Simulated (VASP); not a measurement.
All values below come from RPBE GGA, VASP's PBE PAW potentials (set 64) (plane waves; VASP).

VASP input:

**KPOINTS**
```
k-points along high-symmetry lines
15
Line-mode
Reciprocal
  0.000000   0.000000   0.000000 ! GAMMA
  0.500000   0.000000   0.500000 ! X

  0.500000   0.000000   0.500000 ! X
  0.625000   0.250000   0.625000 ! U

  0.375000   0.375000   0.750000 ! K
  0.000000   0.000000   0.000000 ! GAMMA

  0.000000   0.000000   0.000000 ! GAMMA
  0.500000   0.500000   0.500000 ! L

  0.500000   0.500000   0.500000 ! L
  0.500000   0.250000   0.750000 ! W

  0.500000   0.250000   0.750000 ! W
  0.500000   0.000000   0.500000 ! X
```

**POSCAR**
```
EuO
1
    0.0000000000     2.5183615300     2.5183615300
    2.5183615300     0.0000000000     2.5183615300
    2.5183615300     2.5183615300     0.0000000000
Eu O
1 1
Direct
  0.0000000000   0.0000000000   0.0000000000
  0.5000000000   0.5000000000   0.5000000000
```

### INCAR
```
# general
SYSTEM  = EuO
PREC    = Accurate
ENCUT   = 520
LREAL   = .FALSE.
LASPH   = .TRUE.
ICHARG  = 11

# electronic loop
EDIFF   = 1E-7
NELM    = 100
ALGO    = Normal
LMAXMIX = 6

# smearing
ISMEAR  = 0
SIGMA   = 0.05

# functional
GGA     = RP

# output
LWAVE   = .FALSE.
LCHARG  = .FALSE.
LORBIT  = 11
```

POTCAR, in this order: Eu_2 O (PBE.64 set). Program: vasp_std. Read from the step before: CHGCAR.

The resulting files:

### OSZICAR
```
       N       E                     dE             d eps       ncg     rms          rms(c)
DAV:   1     0.879800633240E+02    0.87980E+02   -0.62268E+03  2052   0.121E+03
DAV:   2    -0.993435659089E+00   -0.88973E+02   -0.84309E+02  2806   0.323E+02
DAV:   3    -0.105560524509E+02   -0.95626E+01   -0.83178E+01  3236   0.928E+01
DAV:   4    -0.108024031757E+02   -0.24635E+00   -0.24553E+00  3139   0.119E+01
DAV:   5    -0.108046762644E+02   -0.22731E-02   -0.22717E-02  2884   0.881E-01
DAV:   6    -0.108047708231E+02   -0.94559E-04   -0.94550E-04  2890   0.114E-01
DAV:   7    -0.108047715407E+02   -0.71760E-06   -0.71758E-06  3065   0.136E-02
DAV:   8    -0.108047715475E+02   -0.68717E-08   -0.68934E-08  2280   0.120E-03
   1 F= -.10804772E+02 E0= -.10804772E+02  d E =-.448224E-12
```

### OUTCAR
```
 val. band max:        1.5073026982   @ k =   0.5000   0.0000   0.5000

 cond. band min:       4.4133152807   @ k =   0.5000   0.0000   0.5000



 k-point     1 :       0.0000    0.0000    0.0000
  band No.  band energies     occupation
      1     -13.8805      2.00000
      2     -13.0675      2.00000
      3     -13.0675      2.00000
      4     -13.0675      2.00000
      5       1.4879      2.00000
      6       1.4879      2.00000
      7       1.4879      2.00000
      8       5.8713      0.00000
      9       7.5470      0.00000
     10       7.5470      0.00000
     11       7.5470      0.00000

 k-point     2 :       0.0357    0.0000    0.0357
  band No.  band energies     occupation
      1     -13.9734      2.00000
      2     -13.0736      2.00000
      3     -13.0736      2.00000
      4     -12.9725      2.00000
      5       1.3834      2.00000
      6       1.4806      2.00000
      7       1.4806      2.00000
      8       5.9627      0.00000
      9       7.4755      0.00000
     10       7.6111      0.00000
     11       7.6111      0.00000

 k-point     3 :       0.0714    0.0000    0.0714
  band No.  band energies     occupation
      1     -14.1701      2.00000
      2     -13.0918      2.00000
      3     -13.0918      2.00000
      4     -12.7717      2.00000
      5       1.1140      2.00000
      6       1.4609      2.00000
      7       1.4609      2.00000
      8       6.1997      0.00000
      9       7.2767      0.00000
     10       7.7999      0.00000
     11       7.7999      0.00000

 k-point     4 :       0.1071    0.0000    0.1071
  band No.  band energies     occupation
      1     -14.3842      2.00000
      2     -13.1208      2.00000
      3     -13.1208      2.00000
      4     -12.5593      2.00000
      5       0.7715      2.00000
      6       1.4341      2.00000
      7       1.4341      2.00000
      8       6.5128      0.00000
      9       6.9873      0.00000
     10       8.1034      0.00000
...
```

The 4f electrons are frozen in the core of the lanthanide potential, so 4f levels, which can set the real gap, and their magnetism are missing. The density is held fixed in this step, so its total energy and stress have no physical meaning.

The compound is EuO in the rock salt structure. It was relaxed first, which changed the volume by -6 %.
